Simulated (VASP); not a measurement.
KLu:

```
K Lu
1.0
     0.00000    3.19412    3.19412
     3.19412    0.00000    3.19412
     3.19412    3.19412    0.00000
K Lu
1 1
Direct
  0.50000 0.50000 0.50000
  0.00000 0.00000 0.00000
```

The cell was built by a generator and needn't be a form met in nature.

The cell isn't the ideal one: species swapped into the EuTe type (Fm-3m, No. 225).

| Item | Value |
| --- | --- |
| Program | VASP 6.6.1 |
| Task | relaxation of cell and atoms |
| Functional | PBE |
| Potentials or basis | VASP PAW PBE potentials, release 64 (K_sv, Lu) |
| Cutoff | 600 eV |
| k mesh | 6 × 6 × 6 |
| Occupations | gaussian, width 0.1 eV |
| Spin | no spin polarisation |

At the start: pressure 5.1 GPa; volume 32.59 Å³/atom.

**Question.** How do energy, volume and symmetry change on relaxing?

**Answer.** Over 6 steps the energy falls by 163.4 meV/atom and the volume is 45.25 Å³/atom (+38.8 %); space group Fm-3m (No. 225, to 0.05 Å).

Step by step:
```tsv
step	energy change (eV)	largest force (eV/Å)	pressure (GPa)	volume (Å³)
1	0.0000	0.0000	5.14	65.18
2	-0.2311	0.0000	2.33	75.55
3	-0.3250	0.0000	0.16	88.24
4	-0.3264	0.0000	0.14	89.45
5	-0.3264	0.0000	-0.19	91.89
6	-0.3269	0.0000	0.01	90.49
```

Final structure:
```
K Lu
1.0
     0.00000    3.56335    3.56335
     3.56335    0.00000    3.56335
     3.56335    3.56335    0.00000
K Lu
1 1
Direct
  0.50000 0.50000 0.50000
  0.00000 0.00000 0.00000
```

Caveat: the volume moved by over 15 % at a fixed basis, so the end points are rough.

Time and hardware: the PBE cell relaxation behind this (2 atoms in its input) took 72 s (wall time) on one MPI rank of Intel Xeon 6975P-C (Granite Rapids). Command: `mpirun -np 1 vasp_std > vasp.out`. The host was shared with other jobs.
